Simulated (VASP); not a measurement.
# BiB (Fm-3m) in VASP: notebook

The runs below take BiB through single point, relaxation of cell and atoms, with LDA.

Program: VASP 6.6.1. These are calculated values, not measurements. Logs are shortened: lines on timing, memory, paths and dates and some standing lists are left out, and cuts for length are marked.

### 1 The structure

It takes space group Fm-3m (No. 225, cubic). The conventional cell has a = 5.170 Å, b = 5.170 Å, c = 5.170 Å, α = 90.00°, β = 90.00°, γ = 90.00°. Around B (site symmetry m-3m) lie 6 Bi at 2.59 Å. Around Bi (site symmetry m-3m) lie 6 B at 2.59 Å.

The cell was built by a generator and needn't be a form met in nature.

### 2 Single point, LDA

Input file INCAR:

```
SYSTEM = BiB
PREC     = Accurate       ! precision mode
ENCUT    = 520            ! plane-wave cutoff, eV
EDIFF    = 1E-6           ! SCF threshold, eV
ISMEAR   = 0              ! smearing method
SIGMA    = 0.1            ! smearing width, eV
LREAL    = .False.        ! projectors in reciprocal space
LASPH    = .True.         ! aspherical terms in the spheres
NELM     = 100            ! most SCF steps
ALGO     = Normal         ! electronic algorithm
ISIF     = 2              ! what is computed and relaxed
LWAVE    = .False.        ! write WAVECAR
LCHARG   = .True.         ! write CHGCAR
LELF     = .True.         ! ELF
LVHAR    = .True.       
NBANDS   = 16             ! bands
```

Input file KPOINTS:

```
Automatic mesh
0
Gamma
  14 14 14
  0 0 0
```

Input file POSCAR:

```
BiB
1.0
    0.0000000000      2.5851844787      2.5851844787
    2.5851844787      0.0000000000      2.5851844787
    2.5851844787      2.5851844787      0.0000000000
B Bi
1 1
Direct
    0.0000000000      0.0000000000      0.0000000000
    0.5000000000      0.5000000000      0.5000000000
```

Potentials or basis: VASP PAW LDA potentials, release 64 (B, Bi_d).

Launch:

```bash
cat potpaw_LDA.64/B/POTCAR potpaw_LDA.64/Bi_d/POTCAR > POTCAR
mpirun -np 1 vasp_std > vasp.out
```

OUTCAR:

```text
SYSTEM = BiB
   PREC = Accurate
   ENCUT = 520
   EDIFF = 1E-6
   ISMEAR = 0
   LREAL = .False.
   LASPH = .True.
   NELM = 100
   ISIF = 2

 ion  position               nearest neighbor table
   1  0.000  0.000  0.000-   2 2.59   2 2.59   2 2.59   2 2.59   2 2.59   2 2.59
   2  0.500  0.500  0.500-   1 2.59   1 2.59   1 2.59   1 2.59   1 2.59   1 2.59

  LATTYP: Found a face centered cubic cell.
 ALAT       =     5.1703689574

  Lattice vectors:

 A1 = (   0.0000000000,   2.5851844787,   2.5851844787)
 A2 = (   2.5851844787,   0.0000000000,   2.5851844787)
 A3 = (   2.5851844787,   2.5851844787,   0.0000000000)

Analysis of symmetry for initial positions (statically):
=====================================================================
 Subroutine PRICEL returns:
 Original cell was already a primitive cell.

 Routine SETGRP: Setting up the symmetry group for a
 face centered cubic supercell.

 Subroutine GETGRP returns: Found 48 space group operations
 (whereof 48 operations were pure point group operations)
 out of a pool of 48 trial point group operations.

The static configuration has the point symmetry O_h .

Analysis of symmetry for dynamics (positions and initial velocities):
=====================================================================
 Subroutine PRICEL returns:
 Original cell was already a primitive cell.

 Routine SETGRP: Setting up the symmetry group for a
 face centered cubic supercell.

 Subroutine GETGRP returns: Found 48 space group operations
 (whereof 48 operations were pure point group operations)
 out of a pool of 48 trial point group operations.

The dynamic configuration has the point symmetry O_h .

 Subroutine INISYM returns: Found 48 space group operations
 (whereof 48 operations are pure point group operations),
 and found     1 'primitive' translations

----------------------------------------------------------------------------------------

                                     Primitive cell

  volume of cell :      34.5545

  direct lattice vectors                    reciprocal lattice vectors
     0.000000000  2.585184479  2.585184479    -0.193409795  0.193409795  0.193409795
     2.585184479  0.000000000  2.585184479     0.193409795 -0.193409795  0.193409795
     2.585184479  2.585184479  0.000000000     0.193409795  0.193409795 -0.193409795

  length of vectors
     3.656002951  3.656002951  3.656002951     0.334995592  0.334995592  0.334995592

  position of ions in fractional coordinates (direct lattice)
     0.000000000  0.000000000  0.000000000
     0.500000000  0.500000000  0.500000000

  ion indices of the primitive-cell ions
   primitive index   ion index
                 1           1
                 2           2

----------------------------------------------------------------------------------------

 KPOINTS: Automatic mesh

Automatic generation of k-mesh.
 Grid dimensions read from file:
 generate k-points for:   14   14   14

 Generating k-lattice:

  Cartesian coordinates                     Fractional coordinates (reciprocal lattice)
    -0.013814985  0.013814985  0.013814985     0.071428571  0.000000000  0.000000000
     0.013814985 -0.013814985  0.013814985     0.000000000  0.071428571  0.000000000
     0.013814985  0.013814985 -0.013814985     0.000000000  0.000000000  0.071428571

  Length of vectors
     0.023928257  0.023928257  0.023928257

  Shift w.r.t. Gamma in fractional coordinates (k-lattice)
     0.000000000  0.000000000  0.000000000

 Subroutine IBZKPT returns following result:
 ===========================================

 Found    104 irreducible k-points:

 Following reciprocal coordinates:
            Coordinates               Weight
  0.000000  0.000000  0.000000      1.000000
  0.071429  0.000000  0.000000      8.000000
  0.142857  0.000000  0.000000      8.000000
  0.214286  0.000000  0.000000      8.000000
  0.285714  0.000000  0.000000      8.000000
  0.357143  0.000000  0.000000      8.000000
[... 16 lines left out ...]
  0.214286  0.142857  0.000000     24.000000
  0.285714  0.142857  0.000000     24.000000
 [... further k-points ...]
   k-points           NKPTS =    104   k-points in BZ     NKDIM =    104   number of bands    NBANDS=     16
   number of dos      NEDOS =    301   number of ions     NIONS =      2
   total plane-waves  NPLWV =  21952
   dimension x,y,z NGX =    28 NGY =   28 NGZ =   28
   dimension x,y,z NGXF=    56 NGYF=   56 NGZF=   56
   ions per type =               1   1
   NGX,Y,Z   is equivalent  to a cutoff of  12.73, 12.73, 12.73 a.u.
   NGXF,Y,Z  is equivalent  to a cutoff of  25.46, 25.46, 25.46 a.u.
 SYSTEM =  BiB
   PREC   = accura    normal or accurate (medium, high low for compatibility)
   ISTART =      0    job   : 0-new  1-cont  2-samecut
   ICHARG =      2    charge: 1-file 2-atom 10-const
   ISPIN  =      1    spin polarized calculation?
   LNONCOLLINEAR =      F non collinear calculations
   LSORBIT =      F    spin-orbit coupling
   LASPH  =      T    aspherical Exc in radial PAW
   ENCUT  =  520.0 eV  38.22 Ry    6.18 a.u.   6.80  6.80  6.80*2*pi/ulx,y,z
   NELM   =    100;   NELMIN=  2; NELMDL= -5     # of ELM steps
   EDIFF  = 0.1E-05   stopping-criterion for ELM
   LREAL  =      F    real-space projection
   EDIFFG = 0.1E-04   stopping-criterion for IOM
   NSW    =      0    number of steps for IOM
   IBRION =     -1    ionic relax: 0-MD 1-quasi-New 2-CG
   NFREE  =      0    steps in history (QN), initial steepest desc. (CG)
   ISIF   =      2    stress and relaxation
   ISYM   =      2    0-nonsym 1-usesym 2-fastsym
   POTIM  = 0.5000    time-step for ionic-motion
   TEBEG  =    0.0;   TEEND  =   0.0 temperature during run
   PSTRESS=    0.0 pullay stress
   NELECT =      18.0000    total number of electrons
   NUPDOWN=      -1.0000    fix difference up-down
   EMIN   =  10.00;   EMAX   =-10.00  energy-range for DOS
   EFERMI =   0.00;   METHOD = LEGACY
   ISMEAR =     0;   SIGMA  =   0.10  broadening in eV -4-tet -1-fermi 0-gaus
   EFERMI_NEDOS =   21; number of points for ismear=-14 and -15
   IALGO  =     38    algorithm
   IMIX   =      4    mixing-type and parameters
     AMIX     =   0.40;   BMIX     =  1.00
     AMIX_MAG =   1.60;   BMIX_MAG =  1.00
  volume/ion in A,a.u.               =      17.28       116.59
  Fermi-wavevector in a.u.,A,eV,Ry     =   1.317238  2.489218 23.607672  1.735115
  Thomas-Fermi vector in A             =   2.447293
   LORBIT       =      0    0 simple, 1 ext, 2 COOP (PROOUT), +10 PAW based schemes
   GGA     = CA    functional components
   LHFCALC =     F    Hartree Fock is set to
   AEXX    =    0.0000 exact exchange contribution
   IVDW    =     0    specifies the selected vdW correction
   LEPSILON=     F    determine dielectric tensor
   LRPA    =     F    only Hartree local field effects (RPA)
 non-spin polarized calculation
 Gauss-broadening in eV      SIGMA  =   0.10
  energy-cutoff  :      520.00
  volume of cell :       34.55
 maximum number of plane-waves:       950
   NGX = 13   NGY = 13   NGZ = 13

 number of electron      18.0000005 magnetization

 Free energy of the ion-electron system (eV)
  ---------------------------------------------------
  ext. energy  EPLUGINS =         0.00000000
  ---------------------------------------------------
  free energy    TOTEN  =        -9.66312011 eV

  energy without entropy =       -9.65768229  energy(sigma->0) =       -9.66040120

 E-fermi :   8.7147     XC(G=0): -11.4014

 val. band max:        8.7103344843   @ k =   0.3571   0.2143   0.0714
 cond. band min:       8.7279375854   @ k =  -0.4286   0.4286   0.1429
 fundamental gap:      0.0176031011
 Fermi energy:         8.7147043377

 k-point     1 :       0.0000    0.0000    0.0000
  band No.  band energies     occupation
      1     -14.0829      2.00000
      2     -14.0829      2.00000
      3     -14.0829      2.00000
      4     -14.0496      2.00000
      5     -14.0496      2.00000
      6      -5.8627      2.00000
[... 8 lines left out ...]
     15      17.3493      0.00000
     16      17.3493      0.00000

 k-point     2 :       0.0714    0.0000    0.0000
  band No.  band energies     occupation
      1     -14.0824      2.00000
      2     -14.0800      2.00000
      3     -14.0800      2.00000
      4     -14.0503      2.00000
      5     -14.0503      2.00000
      6      -5.7795      2.00000
[... 8 lines left out ...]
     15      17.5354      0.00000
     16      17.5354      0.00000

 k-point     3 :       0.1429    0.0000    0.0000
  band No.  band energies     occupation
      1     -14.0811      2.00000
      2     -14.0757      2.00000
      3     -14.0757      2.00000
      4     -14.0481      2.00000
      5     -14.0481      2.00000
      6      -5.5311      2.00000
[... 8 lines left out ...]
     15      17.9883      0.00000
     16      17.9883      0.00000

 k-point     4 :       0.2143    0.0000    0.0000
  band No.  band energies     occupation
      1     -14.0796      2.00000
      2     -14.0794      2.00000
      3     -14.0794      2.00000
      4     -14.0350      2.00000
      5     -14.0350      2.00000
      6      -5.1217      2.00000
[... 8 lines left out ...]
     15      18.6474      0.00000
     16      18.6474      0.00000
[... 324 lines left out ...]
 k-point    22 :       0.1429    0.1429    0.0000
  band No.  band energies     occupation
      1     -14.0935      2.00000
      2     -14.0695      2.00000
      3     -14.0598      2.00000
      4     -14.0598      2.00000
      5     -14.0396      2.00000
      6      -5.4198      2.00000
[... 8 lines left out ...]
     15      19.2863      0.00000
     16      19.2863      0.00000

 k-point    23 :       0.2143    0.1429    0.0000
  band No.  band energies     occupation
      1     -14.0961      2.00000
      2     -14.0800      2.00000
      3     -14.0546      2.00000
      4     -14.0471      2.00000
      5     -14.0292      2.00000
      6      -5.1180      2.00000
[... 8 lines left out ...]
     15      19.6441      0.00000
     16      20.0259      0.00000

 k-point    24 :       0.2857    0.1429    0.0000
  band No.  band energies     occupation
      1     -14.0980      2.00000
      2     -14.0863      2.00000
      3     -14.0593      2.00000
      4     -14.0336      2.00000
      5     -14.0105      2.00000
      6      -4.6602      2.00000
[... 8 lines left out ...]
     15      19.9503      0.00000
     16      20.7901      0.00000

 [... further k-points ...]

------------------------ aborting loop because EDIFF is reached ----------------------------------------

  FORCE on cell =-STRESS in cart. coord.  units (eV):
  Direction    XX          YY          ZZ          XY          YZ          ZX
  --------------------------------------------------------------------------------------
  -------------------------------------------------------------------------------------
  Total        0.0040293      0.0040293      0.0040293     -0.0000000      0.0000000      0.0000000
  in kB        0.1868254      0.1868254      0.1868254     -0.0000000      0.0000000      0.0000000
  external PRESSURE =       0.1868254 kB  Pullay stress =       0.0000000 kB

 VOLUME and BASIS-vectors are now :
 -----------------------------------------------------------------------------
  energy-cutoff  :      520.00
  volume of cell :       34.55
      direct lattice vectors                 reciprocal lattice vectors
     0.000000000  2.585184479  2.585184479    -0.193409795  0.193409795  0.193409795
     2.585184479  0.000000000  2.585184479     0.193409795 -0.193409795  0.193409795
     2.585184479  2.585184479  0.000000000     0.193409795  0.193409795 -0.193409795

 POSITION                                       TOTAL-FORCE (eV/Angst)
 -----------------------------------------------------------------------------------
      0.00000      0.00000      0.00000        -0.000000     -0.000000     -0.000000
      2.58518      2.58518      2.58518         0.000000      0.000000      0.000000
 -----------------------------------------------------------------------------------
    total drift:                                0.000000      0.000000      0.000000

  FREE ENERGIE OF THE ION-ELECTRON SYSTEM (eV)
  ---------------------------------------------------
  free  energy   TOTEN  =        -9.6631201062 eV

  energy  without entropy=       -9.6576822904  energy(sigma->0) =       -9.66040120
```

It took 38 s on 1 thread of AMD EPYC 9R45 (Zen 5), shared host; peak memory 0.15 GiB.

Results:

```
Free energy            : -9.6631 eV
Pressure               : 0.0 GPa
Band gap on the k mesh : none (metal or under the smearing width)
```

Caveat: spin-orbit coupling is left out, which moves the levels of the heavy elements.

### 3 Relaxation of cell and atoms, LDA

This run uses another cell than the first one, of 17.58 Å³/atom, 1.017 times its volume.

Input file INCAR:

```
SYSTEM = BiB
PREC = Accurate ; ENCUT = 600
EDIFF = 1E-6 ; ISMEAR = 0
SIGMA = 0.1 ; LREAL = .False.
LASPH = .True. ; NELM = 80
ALGO = Normal ; ISIF = 3
LWAVE = .False. ; LCHARG = .False.
IBRION = 2 ; NSW = 100
EDIFFG = -0.005
```

Input file KPOINTS:

```
regular mesh
0
Gamma
  14 14 14
  0 0 0
```

Input file POSCAR:

```
BiB
1.0
    0.0000000000      2.6000000000      2.6000000000
    2.6000000000      0.0000000000      2.6000000000
    2.6000000000      2.6000000000      0.0000000000
B Bi
1 1
Direct
    0.0000000000      0.0000000000      0.0000000000
    0.5000000000      0.5000000000      0.5000000000
```

Potentials or basis: VASP PAW LDA potentials, release 64 (B, Bi_d).

Launch:

```bash
cat potpaw_LDA.64/B/POTCAR potpaw_LDA.64/Bi_d/POTCAR > POTCAR
mpirun -np 1 vasp_std > vasp.out
```

Run time: 78 s. Hardware: 1 thread of AMD EPYC 9R45 (Zen 5), shared host; peak memory 0.17 GiB.

Results (log left out):

| Property | Result |
| --- | --- |
| Free energy | -9.6637 eV |
| Relaxed volume | 17.30 Å³/atom |
| Relaxed cell | a = 3.658 Å, b = 3.658 Å, c = 3.658 Å, α = 60.00°, β = 60.00°, γ = 60.00° |
| Space group after relaxing (to 0.05 Å) | Fm-3m (No. 225) |
| Energy gained by relaxing | 1.3 meV/atom |
| Ionic steps | 3 |
| Pressure after relaxing | 0.0 GPa |
| Band gap on the k mesh | none (metal or under the smearing width) |

Step by step:
| step | energy change (eV) | largest force (eV/Å) | pressure (GPa) | volume (Å³) |
| --- | --- | --- | --- | --- |
| 1 | 0.0000 | 0.0000 | -1.46 | 35.15 |
| 2 | -0.0019 | 0.0000 | 0.76 | 34.34 |
| 3 | -0.0025 | 0.0000 | 0.00 | 34.61 |

Final structure:
```
B Bi
1.0
     0.00000    2.58656    2.58656
     2.58656    0.00000    2.58656
     2.58656    2.58656    0.00000
B Bi
1 1
Cartesian
  0.0000 0.0000 0.0000
  2.5866 2.5866 2.5866
```

Levels at points of the mesh, in eV from the Fermi level:
```csv
k point,band 6,band 7,band 8,band 9,band 10,band 11,band 12,band 13
"(0.00, 0.00, 0.00)",-14.56,-0.11,-0.11,-0.11,0.71,6.86,6.86,6.86
"(0.50, 0.00, 0.00)",-11.57,-8.54,1.08,1.08,1.94,1.94,3.01,3.14
"(0.50, 0.50, 0.00)",-10.51,-6.48,-3.79,-3.05,-3.05,4.03,8.77,8.77
```

Caveat: spin-orbit coupling is left out, which moves the levels of the heavy elements.
